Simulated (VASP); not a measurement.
Level of theory: r2SCAN meta-GGA, VASP's PBE PAW potentials (set 64) (plane waves; VASP).

A VASP calculation is set up with these files.

POSCAR:
```
SiOs
1
    4.7482942935     0.0000000000    -0.0000000000
   -0.0000000000     4.7482942935    -0.0000000000
   -0.0000000000    -0.0000000000     4.7482942935
Si Os
4 4
Direct
  0.1632214263   0.3367785737   0.6632214263
  0.3367785737   0.6632214263   0.1632214263
  0.6632214263   0.1632214263   0.3367785737
  0.8367785737   0.8367785737   0.8367785737
  0.8742033573   0.6257966427   0.3742033573
  0.6257966427   0.3742033573   0.8742033573
  0.3742033573   0.8742033573   0.6257966427
  0.1257966427   0.1257966427   0.1257966427
```

### KPOINTS
```
Automatic mesh
0
Gamma
 4 4 4
```

**INCAR**
```
SYSTEM = SiOs
PREC = Accurate; ENCUT = 400; LREAL = .FALSE.
LASPH = .TRUE.
EDIFF = 1E-6; NELM = 100; ALGO = Normal
LMAXMIX = 6; LMIXTAU = .TRUE.
ISMEAR = 0; SIGMA = 0.05
METAGGA = R2SCAN
IBRION = 2; NSW = 60; ISIF = 3
EDIFFG = -0.02
LWAVE = .FALSE.; LCHARG = .FALSE.
```

POTCAR, in this order: Si Os (PBE.64 set). Program: vasp_std.

The resulting files:

File OSZICAR:
```
       N       E                     dE             d eps       ncg     rms          rms(c)
DAV:   1     0.533208771438E+02    0.53321E+02   -0.19199E+04   638   0.128E+03
DAV:   2    -0.223799880698E+03   -0.27712E+03   -0.26246E+03   663   0.416E+02
DAV:   3    -0.256614497805E+03   -0.32815E+02   -0.30818E+02   916   0.890E+01
DAV:   4    -0.257779959490E+03   -0.11655E+01   -0.11539E+01   828   0.209E+01
DAV:   5    -0.257806862688E+03   -0.26903E-01   -0.26860E-01   813   0.280E+00    0.380E+01
DAV:   6    -0.250419103069E+03    0.73878E+01   -0.85586E+00   980   0.159E+01    0.165E+01
DAV:   7    -0.249080613529E+03    0.13385E+01   -0.17683E+00   728   0.706E+00    0.636E+00
DAV:   8    -0.250094650868E+03   -0.10140E+01   -0.94343E-01   688   0.597E+00    0.218E+00
DAV:   9    -0.250130920751E+03   -0.36270E-01   -0.12287E-01   713   0.270E+00    0.423E-01
DAV:  10    -0.250099147285E+03    0.31773E-01   -0.60541E-02   718   0.158E+00    0.420E-01
DAV:  11    -0.250143806213E+03   -0.44659E-01   -0.21448E-02   723   0.110E+00    0.105E-01
DAV:  12    -0.250146683058E+03   -0.28768E-02   -0.43393E-03   747   0.396E-01    0.676E-02
DAV:  13    -0.250147716487E+03   -0.10334E-02   -0.31646E-04   773   0.130E-01    0.394E-02
DAV:  14    -0.250147719309E+03   -0.28215E-05   -0.32515E-04   718   0.118E-01    0.182E-02
DAV:  15    -0.250147915420E+03   -0.19611E-03   -0.12705E-04   736   0.831E-02    0.183E-02
DAV:  16    -0.250147921681E+03   -0.62607E-05   -0.60931E-06   805   0.180E-02    0.141E-02
DAV:  17    -0.250147927580E+03   -0.58992E-05   -0.54210E-06   695   0.143E-02    0.825E-03
DAV:  18    -0.250147930415E+03   -0.28354E-05   -0.17858E-06   414   0.100E-02    0.252E-03
DAV:  19    -0.250147930850E+03   -0.43444E-06   -0.75696E-07   404   0.568E-03
   1 F= -.25014793E+03 E0= -.25014793E+03  d E =-.250148E+03
       N       E                     dE             d eps       ncg     rms          rms(c)
DAV:   1    -0.250183606955E+03   -0.35677E-01   -0.17105E+00   648   0.735E+00    0.276E+00
DAV:   2    -0.250139740737E+03    0.43866E-01   -0.13942E-01   754   0.239E+00    0.937E-01
DAV:   3    -0.250137765772E+03    0.19750E-02   -0.19855E-02   914   0.834E-01    0.309E-01
DAV:   4    -0.250135967433E+03    0.17983E-02   -0.76210E-03   733   0.412E-01    0.125E-01
DAV:   5    -0.250136868995E+03   -0.90156E-03   -0.21258E-03   708   0.313E-01    0.426E-02
DAV:   6    -0.250137332935E+03   -0.46394E-03   -0.35390E-04   718   0.126E-01    0.337E-02
DAV:   7    -0.250137155773E+03    0.17716E-03   -0.13298E-04   703   0.871E-02    0.180E-02
DAV:   8    -0.250137362739E+03   -0.20697E-03   -0.10654E-04   708   0.697E-02    0.563E-03
DAV:   9    -0.250137365526E+03   -0.27874E-05   -0.45618E-06   696   0.172E-02    0.355E-03
DAV:  10    -0.250137365210E+03    0.31617E-06   -0.24600E-07   434   0.406E-03
   2 F= -.25013737E+03 E0= -.25013737E+03  d E =0.105656E-01
       N       E                     dE             d eps       ncg     rms          rms(c)
DAV:   1    -0.250171907385E+03   -0.34542E-01   -0.74641E-01   648   0.489E+00    0.180E+00
DAV:   2    -0.250152797905E+03    0.19109E-01   -0.61525E-02   741   0.160E+00    0.627E-01
DAV:   3    -0.250151988074E+03    0.80983E-03   -0.92073E-03   914   0.567E-01    0.193E-01
DAV:   4    -0.250151281657E+03    0.70642E-03   -0.33367E-03   754   0.274E-01    0.892E-02
DAV:   5    -0.250151635955E+03   -0.35430E-03   -0.86388E-04   708   0.202E-01    0.290E-02
DAV:   6    -0.250151816609E+03   -0.18065E-03   -0.14090E-04   718   0.800E-02    0.228E-02
DAV:   7    -0.250151716694E+03    0.99915E-04   -0.66855E-05   698   0.616E-02    0.114E-02
DAV:   8    -0.250151831024E+03   -0.11433E-03   -0.53900E-05   708   0.500E-02    0.360E-03
DAV:   9    -0.250151831991E+03   -0.96746E-06   -0.18281E-06   473   0.117E-02
   3 F= -.25015183E+03 E0= -.25015183E+03  d E =-.390114E-02
       N       E                     dE             d eps       ncg     rms          rms(c)
DAV:   1    -0.250153699569E+03   -0.18685E-02   -0.76503E-01   638   0.444E+00    0.197E-01
DAV:   2    -0.250155510874E+03   -0.18113E-02   -0.99922E-03   844   0.614E-01    0.112E-01
DAV:   3    -0.250155462474E+03    0.48400E-04   -0.43140E-04   786   0.130E-01    0.489E-02
DAV:   4    -0.250155539491E+03   -0.77017E-04   -0.20622E-04   723   0.890E-02    0.169E-02
DAV:   5    -0.250155625650E+03   -0.86159E-04   -0.71283E-05   708   0.581E-02    0.834E-03
DAV:   6    -0.250155645548E+03   -0.19898E-04   -0.23707E-05   723   0.346E-02    0.377E-03
DAV:   7    -0.250155651552E+03   -0.60034E-05   -0.67500E-06   698   0.204E-02    0.270E-03
DAV:   8    -0.250155654382E+03   -0.28300E-05   -0.10105E-06   429   0.849E-03    0.410E-04
DAV:   9    -0.250155654433E+03   -0.51390E-07   -0.88568E-08   404   0.267E-03
   4 F= -.25015565E+03 E0= -.25015565E+03  d E =-.382244E-02
       N       E                     dE             d eps       ncg     rms          rms(c)
DAV:   1    -0.250154750883E+03    0.90350E-03   -0.10514E+00   638   0.520E+00    0.231E-01
DAV:   2    -0.250157254995E+03   -0.25041E-02   -0.13698E-02   844   0.718E-01    0.131E-01
DAV:   3    -0.250157183321E+03    0.71674E-04   -0.60231E-04   786   0.154E-01    0.571E-02
DAV:   4    -0.250157294803E+03   -0.11148E-03   -0.28796E-04   728   0.106E-01    0.202E-02
DAV:   5    -0.250157410734E+03   -0.11593E-03   -0.99867E-05   703   0.693E-02    0.995E-03
DAV:   6    -0.250157438957E+03   -0.28223E-04   -0.34066E-05   713   0.415E-02    0.444E-03
DAV:   7    -0.250157447843E+03   -0.88865E-05   -0.94454E-06   693   0.242E-02    0.327E-03
DAV:   8    -0.250157451593E+03   -0.37498E-05   -0.13129E-06   439   0.970E-03    0.486E-04
DAV:   9    -0.250157451651E+03   -0.57722E-07   -0.12256E-07   389   0.309E-03
   5 F= -.25015745E+03 E0= -.25015745E+03  d E =-.561966E-02
       N       E                     dE             d eps       ncg     rms          rms(c)
DAV:   1    -0.250157440097E+03    0.11496E-04   -0.10611E-02   638   0.523E-01    0.233E-02
DAV:   2    -0.250157465635E+03   -0.25538E-04   -0.13973E-04   844   0.723E-02    0.130E-02
DAV:   3    -0.250157465833E+03   -0.19744E-06   -0.56033E-06   690   0.149E-02
   6 F= -.25015747E+03 E0= -.25015747E+03  d E =-.563384E-02
       N       E                     dE             d eps       ncg     rms          rms(c)
DAV:   1    -0.250157428514E+03    0.37121E-04   -0.33755E-01   638   0.295E+00    0.214E-01
DAV:   2    -0.250157978795E+03   -0.55028E-03   -0.41443E-03   844   0.369E-01    0.107E-01
DAV:   3    -0.250157912835E+03    0.65961E-04   -0.29091E-04   821   0.106E-01    0.317E-02
DAV:   4    -0.250157960332E+03   -0.47498E-04   -0.12429E-04   728   0.669E-02    0.134E-02
DAV:   5    -0.250158005694E+03   -0.45361E-04   -0.33289E-05   713   0.397E-02    0.676E-03
DAV:   6    -0.250158011217E+03   -0.55237E-05   -0.10571E-05   703   0.233E-02    0.433E-03
DAV:   7    -0.250158012717E+03   -0.14995E-05   -0.53887E-06   708   0.180E-02    0.208E-03
DAV:   8    -0.250158016076E+03   -0.33593E-05   -0.15619E-06   394   0.104E-02    0.145E-03
DAV:   9    -0.250158016237E+03   -0.16053E-06   -0.12382E-07   379   0.343E-03
   7 F= -.25015802E+03 E0= -.25015802E+03  d E =-.550404E-03
```

**OUTCAR**
```
------------------------ aborting loop because EDIFF is reached ----------------------------------------
  FORCE on cell =-STRESS in cart. coord.  units (eV):
  Direction    XX          YY          ZZ          XY          YZ          ZX
  --------------------------------------------------------------------------------------
  Total       -0.1185450     -0.1185450     -0.1185450      0.0000000      0.0000000     -0.0000000
  in kB       -1.7554048     -1.7554048     -1.7554048      0.0000000      0.0000000     -0.0000000
  external PRESSURE =      -1.7554048 kB  Pullay stress =       0.0000000 kB
  volume of cell :      108.20
      direct lattice vectors                 reciprocal lattice vectors
     4.765101285  0.000000000 -0.000000000     0.209859128 -0.000000000 -0.000000000
     0.000000000  4.765101285 -0.000000000    -0.000000000  0.209859128  0.000000000
     0.000000000 -0.000000000  4.765101285     0.000000000  0.000000000  0.209859128
 POSITION                                       TOTAL-FORCE (eV/Angst)
 -----------------------------------------------------------------------------------
      0.78394      1.59861      3.16649         0.000174     -0.000174      0.000174
      1.59861      3.16649      0.78394        -0.000174      0.000174      0.000174
      3.16649      0.78394      1.59861         0.000174      0.000174     -0.000174
      3.98116      3.98116      3.98116        -0.000174     -0.000174     -0.000174
      4.17704      2.97061      1.79449         0.002278     -0.002278      0.002278
      2.97061      1.79449      4.17704        -0.002278      0.002278      0.002278
      1.79449      4.17704      2.97061         0.002278      0.002278     -0.002278
      0.58806      0.58806      0.58806        -0.002278     -0.002278     -0.002278
 -----------------------------------------------------------------------------------
    total drift:                                0.000000      0.000000     -0.000000
  FREE ENERGIE OF THE ION-ELECTRON SYSTEM (eV)
  ---------------------------------------------------
  free  energy   TOTEN  =      -250.1580162367 eV

  energy  without entropy=     -250.1580162367  energy(sigma->0) =     -250.15801624

 reached required accuracy - stopping structural energy minimisation
```
(Selected blocks of OUTCAR.)

CONTCAR:
```
SiOs
   1.00000000000000
     4.7651012848876393    0.0000000000000000   -0.0000000000000000
     0.0000000000000000    4.7651012848876393   -0.0000000000000000
     0.0000000000000000   -0.0000000000000000    4.7651012848876393
  Si              Os
     4     4
Direct
     0.1645167649521614    0.3354832350478386    0.6645167649521614
     0.3354832350478386    0.6645167649521614    0.1645167649521614
     0.6645167649521614    0.1645167649521614    0.3354832350478386
     0.8354832350478386    0.8354832350478386    0.8354832350478386
     0.8765893974866269    0.6234106025133731    0.3765893974866270
     0.6234106025133731    0.3765893974866270    0.8765893974866269
     0.3765893974866270    0.8765893974866269    0.6234106025133731
     0.1234106025133731    0.1234106025133731    0.1234106025133731
```

File OUTCAR:
```
 val. band max:       10.1454684036   @ k =   0.2500   0.0000   0.0000

 cond. band min:      10.8224210345   @ k =   0.2500   0.2500   0.0000


 Fermi energy:        10.3656901291

 k-point     1 :       0.0000    0.0000    0.0000
  band No.  band energies     occupation
      1      -3.9263      2.00000
      2       0.9095      2.00000
      3       0.9095      2.00000
      4       0.9095      2.00000
      5       3.5978      2.00000
      6       3.5978      2.00000
      7       3.5978      2.00000
      8       4.6011      2.00000
      9       4.8701      2.00000
     10       4.8701      2.00000
     11       4.8701      2.00000
     12       5.6425      2.00000
     13       5.6425      2.00000
     14       5.6425      2.00000
     15       5.8473      2.00000
     16       5.8473      2.00000
     17       7.1000      2.00000
     18       7.1000      2.00000
     19       7.1000      2.00000
     20       9.4692      2.00000
     21       9.4692      2.00000
     22       9.4692      2.00000
     23       9.9527      2.00000
     24       9.9527      2.00000
     25      11.7282      0.00000
     26      11.7282      0.00000
     27      11.7282      0.00000
     28      13.8542      0.00000
     29      13.8542      0.00000

 k-point     2 :       0.2500    0.0000    0.0000
  band No.  band energies     occupation
      1      -3.4277      2.00000
      2      -0.3088      2.00000
      3       0.9501      2.00000
      4       1.4365      2.00000
      5       2.6794      2.00000
      6       3.8326      2.00000
      7       4.2389      2.00000
      8       4.3095      2.00000
      9       4.4374      2.00000
     10       4.8774      2.00000
     11       5.4873      2.00000
     12       5.6169      2.00000
     13       5.8653      2.00000
     14       5.8706      2.00000
     15       6.0796      2.00000
     16       6.1721      2.00000
     17       6.7496      2.00000
     18       7.1873      2.00000
     19       7.5292      2.00000
...
```

Unless said otherwise, spin-orbit coupling is left out, though it shifts the bands of the heavy elements here.

The structure comes from a computed database's SiOs entry (P2_13); how it stands against other phases isn't given here. This run relaxes it. Symmetry was kept, so distortions that lower it aren't found. The start is the result of an earlier pass.
